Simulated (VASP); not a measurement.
All values below come from PBEsol GGA, VASP's PBE PAW potentials (set 64) (plane waves; VASP 6.6.1).

Input for VASP

POSCAR:
```
EuS
1
    0.0000000000     2.8885940518     2.8885940518
    2.8885940518     0.0000000000     2.8885940518
    2.8885940518     2.8885940518     0.0000000000
Eu S
1 1
Direct
  0.0000000000   0.0000000000   0.0000000000
  0.5000000000   0.5000000000   0.5000000000
```

### INCAR
```
SYSTEM = EuS
PREC = Accurate; ENCUT = 400; LREAL = .FALSE.
LASPH = .TRUE.; NBANDS = 33
EDIFF = 1E-7; NELM = 100; ALGO = Normal
LMAXMIX = 6
ISMEAR = 0; SIGMA = 0.01
GGA = PS
LWAVE = .FALSE.; LCHARG = .FALSE.; NEDOS = 1001
LOPTICS = .TRUE.; CSHIFT = 0.1
```

**KPOINTS**
```
Automatic mesh
0
Gamma
14 14 14
0 0 0
```

POTCAR, in this order: Eu_2 S (PBE.64 set). Program: vasp_std.

Question: What will the output report for the number of irreducible k-points (NKPTS), largest plane-wave count, number of space-group operations, FFT grid (NGX, NGY, NGZ)?

Answer: 
```json
{
 "number of irreducible k-points (NKPTS)": "104",
 "largest_plane_wave_count": "899",
 "number_of_space_group_operations": "48",
 "FFT grid (NGX, NGY, NGZ)": "28 × 28 × 28"
}
```

The compound is EuS in the rock salt structure. It was relaxed first, which changed the volume by -9 %. The 4f electrons are frozen in the core of the lanthanide potential, so 4f levels, which can set the real gap, and their magnetism are missing.
